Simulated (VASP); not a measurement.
# LiTeO3 (Pm-3m) in VASP: further runs

Runs on LiTeO3. Level: r2SCAN. Tasks: single point.

All numbers are computed with VASP 6.6.1; they aren't measurements. Logs are shortened: lines on timing, memory, paths and dates and some standing lists are left out, and cuts for length are marked.

## (1) The cell of the first run

The structure is cubic, space group Pm-3m (No. 221). The conventional cell has a = 3.990 Å, b = 3.990 Å, c = 3.990 Å, α = 90.00°, β = 90.00°, γ = 90.00°. Within 3.7 Å of Li (site symmetry m-3m) lie 12 O at 2.82 Å and 8 Te at 3.46 Å. Within 2.6 Å of Te (site symmetry m-3m) lie 6 O at 1.99 Å. O (site symmetry 4/mmm) has 2 Te at 1.99 Å within 2.6 Å.

## (2) Single point, r2SCAN

File POSCAR:

```
LiTeO3
1.0
    3.9899282467      0.0000000000      0.0000000000
    0.0000000000      3.9899282467      0.0000000000
    0.0000000000      0.0000000000      3.9899282467
Li Te O
1 1 3
Direct
    0.0000000000      0.0000000000      0.0000000000
    0.5000000000      0.5000000000      0.5000000000
    0.5000000000      0.5000000000      0.0000000000
    0.0000000000      0.5000000000      0.5000000000
    0.5000000000      0.0000000000      0.5000000000
```

File INCAR.step1:

```
SYSTEM = LiTeO3
PREC = Accurate ; ENCUT = 520
ISMEAR = -1 ; SIGMA = 0.05
LREAL = .FALSE. ; LASPH = .TRUE.
NELM = 80 ; NBANDS = 22
GGA = PE ; ALGO = Normal
EDIFF = 1E-4 ; LWAVE = .TRUE.
LCHARG = .FALSE.
```

File INCAR.step2:

```
SYSTEM = LiTeO3
PREC = Accurate ; ENCUT = 520
EDIFF = 1E-7 ; ISMEAR = -1
SIGMA = 0.05 ; LREAL = .FALSE.
LASPH = .TRUE. ; NELM = 80
ALGO = Normal ; ISIF = 2
LWAVE = .FALSE. ; LCHARG = .FALSE.
METAGGA = R2SCAN ; LMIXTAU = .TRUE.
NBANDS = 22 ; ISTART = 1
```

File KPOINTS:

```
regular mesh
0
G
  6 6 6
  0 0 0
```

Potentials or basis: VASP PAW PBE potentials, release 64 (Li_sv, Te, O).

Run with:

```sh
$ cat potpaw_PBE.64/Li_sv/POTCAR potpaw_PBE.64/Te/POTCAR potpaw_PBE.64/O/POTCAR > POTCAR
$ cp INCAR.step1 INCAR
$ mpirun -np 1 vasp_std > vasp.out
$ cp INCAR.step2 INCAR
$ mpirun -np 1 vasp_std > vasp.out
```

OUTCAR:

```text
SYSTEM = LiTeO3
   PREC = Accurate
   ENCUT = 520
   EDIFF = 1E-7
   ISMEAR = -1
   LREAL = .FALSE.
   LASPH = .TRUE.
   NELM = 80
   ISIF = 2
   METAGGA = R2SCAN
   ISTART = 1

 ion  position               nearest neighbor table
   1  0.000  0.000  0.000-
   2  0.500  0.500  0.500-   3 1.99   4 1.99   5 1.99   3 1.99   5 1.99   4 1.99
   3  0.500  0.500  0.000-   2 1.99   2 1.99
   4  0.000  0.500  0.500-   2 1.99   2 1.99
   5  0.500  0.000  0.500-   2 1.99   2 1.99

  LATTYP: Found a simple cubic cell.
 ALAT       =     3.9899282467

  Lattice vectors:

 A1 = (   3.9899282467,   0.0000000000,   0.0000000000)
 A2 = (   0.0000000000,   3.9899282467,   0.0000000000)
 A3 = (   0.0000000000,   0.0000000000,   3.9899282467)

Analysis of symmetry for initial positions (statically):
=====================================================================
 Subroutine PRICEL returns:
 Original cell was already a primitive cell.

 Routine SETGRP: Setting up the symmetry group for a
 simple cubic supercell.

 Subroutine GETGRP returns: Found 48 space group operations
 (whereof 48 operations were pure point group operations)
 out of a pool of 48 trial point group operations.

The static configuration has the point symmetry O_h .

Analysis of symmetry for dynamics (positions and initial velocities):
=====================================================================
 Subroutine PRICEL returns:
 Original cell was already a primitive cell.

 Routine SETGRP: Setting up the symmetry group for a
 simple cubic supercell.

 Subroutine GETGRP returns: Found 48 space group operations
 (whereof 48 operations were pure point group operations)
 out of a pool of 48 trial point group operations.

The dynamic configuration has the point symmetry O_h .

 Subroutine INISYM returns: Found 48 space group operations
 (whereof 48 operations are pure point group operations),
 and found     1 'primitive' translations

----------------------------------------------------------------------------------------

                                     Primitive cell

  volume of cell :      63.5178

  direct lattice vectors                    reciprocal lattice vectors
     3.989928247  0.000000000  0.000000000     0.250631074  0.000000000  0.000000000
     0.000000000  3.989928247  0.000000000     0.000000000  0.250631074  0.000000000
     0.000000000  0.000000000  3.989928247     0.000000000  0.000000000  0.250631074

  length of vectors
     3.989928247  3.989928247  3.989928247     0.250631074  0.250631074  0.250631074

  position of ions in fractional coordinates (direct lattice)
     0.000000000  0.000000000  0.000000000
     0.500000000  0.500000000  0.500000000
     0.500000000  0.500000000  0.000000000
     0.000000000  0.500000000  0.500000000
     0.500000000  0.000000000  0.500000000

  ion indices of the primitive-cell ions
   primitive index   ion index
                 1           1
                 2           2
                 3           3
                 4           4
                 5           5

----------------------------------------------------------------------------------------

 KPOINTS: regular mesh

Automatic generation of k-mesh.
 Grid dimensions read from file:
 generate k-points for:    6    6    6

 Generating k-lattice:

  Cartesian coordinates                     Fractional coordinates (reciprocal lattice)
     0.041771846  0.000000000  0.000000000     0.166666667  0.000000000  0.000000000
     0.000000000  0.041771846  0.000000000     0.000000000  0.166666667  0.000000000
     0.000000000  0.000000000  0.041771846     0.000000000  0.000000000  0.166666667

  Length of vectors
     0.041771846  0.041771846  0.041771846

  Shift w.r.t. Gamma in fractional coordinates (k-lattice)
     0.000000000  0.000000000  0.000000000

 Subroutine IBZKPT returns following result:
 ===========================================

 Found     20 irreducible k-points:

 Following reciprocal coordinates:
            Coordinates               Weight
  0.000000  0.000000  0.000000      1.000000
  0.166667  0.000000  0.000000      6.000000
  0.333333  0.000000  0.000000      6.000000
  0.500000  0.000000  0.000000      3.000000
  0.166667  0.166667  0.000000     12.000000
  0.333333  0.166667  0.000000     24.000000
[... 12 lines left out ...]
  0.500000  0.500000  0.333333      6.000000
  0.500000  0.500000  0.500000      1.000000
   k-points           NKPTS =     20   k-points in BZ     NKDIM =     20   number of bands    NBANDS=     22
   number of dos      NEDOS =    301   number of ions     NIONS =      5
   total plane-waves  NPLWV =  27000
   dimension x,y,z NGX =    30 NGY =   30 NGZ =   30
   dimension x,y,z NGXF=    60 NGYF=   60 NGZF=   60
   ions per type =               1   1   3
   NGX,Y,Z   is equivalent  to a cutoff of  12.50, 12.50, 12.50 a.u.
   NGXF,Y,Z  is equivalent  to a cutoff of  25.00, 25.00, 25.00 a.u.
 SYSTEM =  LiTeO3
   PREC   = accura    normal or accurate (medium, high low for compatibility)
   ISTART =      1    job   : 0-new  1-cont  2-samecut
   ICHARG =      0    charge: 1-file 2-atom 10-const
   ISPIN  =      1    spin polarized calculation?
   LNONCOLLINEAR =      F non collinear calculations
   LSORBIT =      F    spin-orbit coupling
   LASPH  =      T    aspherical Exc in radial PAW
   ENCUT  =  520.0 eV  38.22 Ry    6.18 a.u.   7.42  7.42  7.42*2*pi/ulx,y,z
   NELM   =     80;   NELMIN=  2; NELMDL=  0     # of ELM steps
   EDIFF  = 0.1E-06   stopping-criterion for ELM
   LREAL  =      F    real-space projection
   EDIFFG = 0.1E-05   stopping-criterion for IOM
   NSW    =      0    number of steps for IOM
   IBRION =     -1    ionic relax: 0-MD 1-quasi-New 2-CG
   NFREE  =      0    steps in history (QN), initial steepest desc. (CG)
   ISIF   =      2    stress and relaxation
   ISYM   =      2    0-nonsym 1-usesym 2-fastsym
   POTIM  = 0.5000    time-step for ionic-motion
   TEBEG  =    0.0;   TEEND  =   0.0 temperature during run
   PSTRESS=    0.0 pullay stress
   NELECT =      27.0000    total number of electrons
   NUPDOWN=      -1.0000    fix difference up-down
   EMIN   =  10.00;   EMAX   =-10.00  energy-range for DOS
   EFERMI =   0.00;   METHOD = LEGACY
   ISMEAR =    -1;   SIGMA  =   0.05  broadening in eV -4-tet -1-fermi 0-gaus
   EFERMI_NEDOS =   21; number of points for ismear=-14 and -15
   IALGO  =     38    algorithm
   IMIX   =      4    mixing-type and parameters
     AMIX     =   0.40;   BMIX     =  1.00
     AMIX_MAG =   1.60;   BMIX_MAG =  1.00
  volume/ion in A,a.u.               =      12.70        85.73
  Fermi-wavevector in a.u.,A,eV,Ry     =   1.230923  2.326108 20.615170  1.515172
  Thomas-Fermi vector in A             =   2.365753
   LORBIT       =      0    0 simple, 1 ext, 2 COOP (PROOUT), +10 PAW based schemes
   METAGGA = R2SCAN    functional components
   LHFCALC =     F    Hartree Fock is set to
   AEXX    =    0.0000 exact exchange contribution
   IVDW    =     0    specifies the selected vdW correction
   LEPSILON=     F    determine dielectric tensor
   LRPA    =     F    only Hartree local field effects (RPA)
 non-spin polarized calculation
  energy-cutoff  :      520.00
  volume of cell :       63.52
 maximum number of plane-waves:      1743
 NGX is ok and might be reduce to    30
   NGX = 15   NGY = 15   NGZ = 15

 number of electron      26.9999971 magnetization

 Free energy of the ion-electron system (eV)
  ---------------------------------------------------
  ext. energy  EPLUGINS =         0.00000000
  ---------------------------------------------------
  free energy    TOTEN  =       -51.62846238 eV

  energy without entropy =      -51.61722943  energy(sigma->0) =      -51.62284590

 E-fermi :   5.7261     XC(G=0): -10.2158

 val. band max:        5.7108642441   @ k =   0.3333   0.3333   0.1667
 cond. band min:       5.8987939410   @ k =   0.5000   0.1667   0.0000
 fundamental gap:      0.1879296969
 Fermi energy:         5.7261487768

 k-point     1 :       0.0000    0.0000    0.0000
  band No.  band energies     occupation
      1     -43.3401      2.00000
      2     -17.3064      2.00000
      3     -13.9935      2.00000
      4     -13.9935      2.00000
      5      -4.0114      2.00000
      6      -4.0114      2.00000
[... 14 lines left out ...]
     21      15.5412      0.00000
     22      15.5412      0.00000

 k-point     2 :       0.1667    0.0000    0.0000
  band No.  band energies     occupation
      1     -43.3401      2.00000
      2     -17.1741      2.00000
      3     -14.2387      2.00000
      4     -13.9887      2.00000
      5      -4.3906      2.00000
      6      -3.9438      2.00000
[... 14 lines left out ...]
     21      15.2758      0.00000
     22      15.6965      0.00000

 k-point     3 :       0.3333    0.0000    0.0000
  band No.  band energies     occupation
      1     -43.3399      2.00000
      2     -16.8267      2.00000
      3     -14.8058      2.00000
      4     -13.9793      2.00000
      5      -4.8620      2.00000
      6      -3.8008      2.00000
[... 14 lines left out ...]
     21      14.4452      0.00000
     22      16.0768      0.00000

 k-point     4 :       0.5000    0.0000    0.0000
  band No.  band energies     occupation
      1     -43.3398      2.00000
      2     -16.5603      2.00000
      3     -15.1788      2.00000
      4     -13.9742      2.00000
      5      -5.0259      2.00000
      6      -3.7249      2.00000
[... 14 lines left out ...]
     21      14.2647      0.00000
     22      16.3251      0.00000

 k-point     5 :       0.1667    0.1667    0.0000
  band No.  band energies     occupation
      1     -43.3400      2.00000
      2     -17.0414      2.00000
      3     -14.3261      2.00000
      4     -14.1206      2.00000
      5      -5.2880      2.00000
      6      -3.8766      2.00000
[... 14 lines left out ...]
     21      14.9927      0.00000
     22      16.1185      0.00000

 k-point     6 :       0.3333    0.1667    0.0000
  band No.  band energies     occupation
      1     -43.3399      2.00000
      2     -16.6916      2.00000
      3     -14.8091      2.00000
      4     -14.1610      2.00000
      5      -5.9723      2.00000
      6      -3.7344      2.00000
[... 14 lines left out ...]
     21      14.1768      0.00000
     22      16.6256      0.00000

 k-point     7 :       0.5000    0.1667    0.0000
  band No.  band energies     occupation
      1     -43.3398      2.00000
      2     -16.4176      2.00000
      3     -15.1703      2.00000
      4     -14.1603      2.00000
      5      -6.1920      2.00000
      6      -3.6589      2.00000
[... 224 lines left out ...]
      6      -2.1910      2.00000
[... 14 lines left out ...]
     21      13.7329      0.00000
     22      18.6302      0.00000

 k-point    17 :       0.3333    0.3333    0.3333
  band No.  band energies     occupation
      1     -43.3397      2.00000
      2     -15.8786      2.00000
      3     -14.8696      2.00000
      4     -14.8696      2.00000
      5      -8.8456      2.00000
      6      -0.6722      2.00000
[... 14 lines left out ...]
     21      13.8547      0.00000
     22      19.2865      0.00000

 k-point    18 :       0.5000    0.3333    0.3333
  band No.  band energies     occupation
      1     -43.3396      2.00000
      2     -15.5829      2.00000
      3     -15.1256      2.00000
      4     -14.8611      2.00000
      5      -9.2535      2.00000
      6      -0.5334      2.00000
[... 14 lines left out ...]
     21      14.0474      0.00000
     22      19.0513      0.00000

 k-point    19 :       0.5000    0.5000    0.3333
  band No.  band energies     occupation
      1     -43.3396      2.00000
      2     -15.2452      2.00000
      3     -15.1165      2.00000
      4     -15.1165      2.00000
      5      -9.7101      2.00000
      6      -0.2348      2.00000
[... 14 lines left out ...]
     21      13.9913      0.00000
     22      19.6752      0.00000

 k-point    20 :       0.5000    0.5000    0.5000
  band No.  band energies     occupation
      1     -43.3396      2.00000
      2     -15.1072      2.00000
      3     -15.1072      2.00000
      4     -15.1072      2.00000
      5     -10.2355      2.00000
      6      -0.2217      2.00000
[... 14 lines left out ...]
     21      14.0500      0.00000
     22      20.1403      0.00000

------------------------ aborting loop because EDIFF is reached ----------------------------------------

  FORCE on cell =-STRESS in cart. coord.  units (eV):
  Direction    XX          YY          ZZ          XY          YZ          ZX
  --------------------------------------------------------------------------------------
  -------------------------------------------------------------------------------------
  Total        0.5602374      0.5602374      0.5602374     -0.0000000     -0.0000000     -0.0000000
  in kB       14.1314735     14.1314735     14.1314735     -0.0000000     -0.0000000     -0.0000000
  external PRESSURE =      14.1314735 kB  Pullay stress =       0.0000000 kB

 VOLUME and BASIS-vectors are now :
 -----------------------------------------------------------------------------
  energy-cutoff  :      520.00
  volume of cell :       63.52
      direct lattice vectors                 reciprocal lattice vectors
     3.989928247  0.000000000  0.000000000     0.250631074  0.000000000  0.000000000
     0.000000000  3.989928247  0.000000000     0.000000000  0.250631074  0.000000000
     0.000000000  0.000000000  3.989928247     0.000000000  0.000000000  0.250631074

 POSITION                                       TOTAL-FORCE (eV/Angst)
 -----------------------------------------------------------------------------------
      0.00000      0.00000      0.00000         0.000000      0.000000      0.000000
      1.99496      1.99496      1.99496         0.000000      0.000000      0.000000
      1.99496      1.99496      0.00000         0.000000      0.000000      0.000000
      0.00000      1.99496      1.99496         0.000000      0.000000      0.000000
      1.99496      0.00000      1.99496         0.000000      0.000000      0.000000
 -----------------------------------------------------------------------------------
    total drift:                                0.000000      0.000000     -0.000000

  FREE ENERGIE OF THE ION-ELECTRON SYSTEM (eV)
  ---------------------------------------------------
  free  energy   TOTEN  =       -51.6284623752 eV

  energy  without entropy=      -51.6172294261  energy(sigma->0) =      -51.62284590
```

Wall time 86 s (1 thread of AMD EPYC 9R45 (Zen 5), shared host); peak memory 0.15 GiB.

What came out:

* Free energy: -51.6285 eV
* Band gap on the k mesh: zero (an odd number of electrons rules out a gap without spin polarisation)

Levels at points of the mesh, in eV from the Fermi level:
```
           k point  band 10  band 11  band 12  band 13  band 14  band 15  band 16  band 17
(0.00, 0.00, 0.00)    -3.79    -3.79    -3.54    -3.54    -3.54     3.14     9.12     9.12
(0.50, 0.00, 0.00)    -4.15    -3.85    -3.62    -3.62    -0.11     5.22     5.24     6.13
(0.50, 0.50, 0.00)    -4.77    -4.06    -4.06    -2.43     2.52     3.89     3.89     6.95
(0.50, 0.50, 0.50)    -4.85    -2.41    -2.41    -2.41     2.48     2.48     2.48     4.92
```

Caveat: the cutoff is under 1.25 times the usual one of these potentials, so pressure, stress and relaxed cells hold a basis-set (Pulay) error; the PAW data sets were made with another functional, which shifts forces and pressure a little; spin-orbit coupling is left out, which moves the levels of the heavy elements; an odd number of electrons without spin polarisation forces a metal; a magnetic or distorted state may lie lower.

## (3) Single point, r2SCAN

This run uses another cell than the first one, of 13.09 Å³/atom.

POSCAR, as its differences from that of step 2:

```diff
@@ -2,5 +2,5 @@
 1.0
-    3.9899282467      0.0000000000      0.0000000000
-    0.0000000000      3.9899282467      0.0000000000
-    0.0000000000      0.0000000000      3.9899282467
+    4.0300307152      0.0000000000      0.0000000000
+    0.0000000000      4.0300307152      0.0000000000
+    0.0000000000      0.0000000000      4.0300307152
 Li Te O
```

INCAR.step1, as its differences from that of step 2:

```diff
@@ -4,3 +4,3 @@
 LREAL = .FALSE. ; LASPH = .TRUE.
-NELM = 80 ; NBANDS = 22
+NELM = 100 ; NBANDS = 22
 GGA = PE ; ALGO = Normal
```

INCAR.step2, as its differences from that of step 2:

```diff
@@ -4,3 +4,3 @@
 SIGMA = 0.05 ; LREAL = .FALSE.
-LASPH = .TRUE. ; NELM = 80
+LASPH = .TRUE. ; NELM = 100
 ALGO = Normal ; ISIF = 2
```

File KPOINTS:

```
Automatic mesh
0
G
  6 6 6
  0 0 0
```

Potentials or basis: VASP PAW PBE potentials, release 64 (Li_sv, Te, O).

Run with:

```sh
$ cat potpaw_PBE.64/Li_sv/POTCAR potpaw_PBE.64/Te/POTCAR potpaw_PBE.64/O/POTCAR > POTCAR
$ cp INCAR.step1 INCAR
$ mpirun -np 1 vasp_std > vasp.out
$ cp INCAR.step2 INCAR
$ mpirun -np 1 vasp_std > vasp.out
```

Wall time 1.8 min (1 thread of AMD EPYC 9R45 (Zen 5), shared host); peak memory 0.15 GiB.

Results (log left out):

```
Free energy            : -51.6198 eV
Band gap on the k mesh : zero (an odd number of electrons rules out a gap without spin polarisation)
```

Levels at points of the mesh, in eV from the Fermi level:
```
           k point  band 10  band 11  band 12  band 13  band 14  band 15  band 16  band 17
(0.00, 0.00, 0.00)    -3.40    -3.40    -3.15    -3.15    -3.15     3.40     9.16     9.16
(0.50, 0.00, 0.00)    -3.75    -3.45    -3.23    -3.23    -0.09     5.16     5.49     6.29
(0.50, 0.50, 0.00)    -4.36    -3.66    -3.66    -2.09     2.45     3.87     3.87     7.11
(0.50, 0.50, 0.50)    -4.49    -2.08    -2.08    -2.08     2.51     2.51     2.51     4.78
```

Caveat: the cutoff is under 1.25 times the usual one of these potentials, so pressure, stress and relaxed cells hold a basis-set (Pulay) error; the PAW data sets were made with another functional, which shifts forces and pressure a little; spin-orbit coupling is left out, which moves the levels of the heavy elements; an odd number of electrons without spin polarisation forces a metal; a magnetic or distorted state may lie lower.
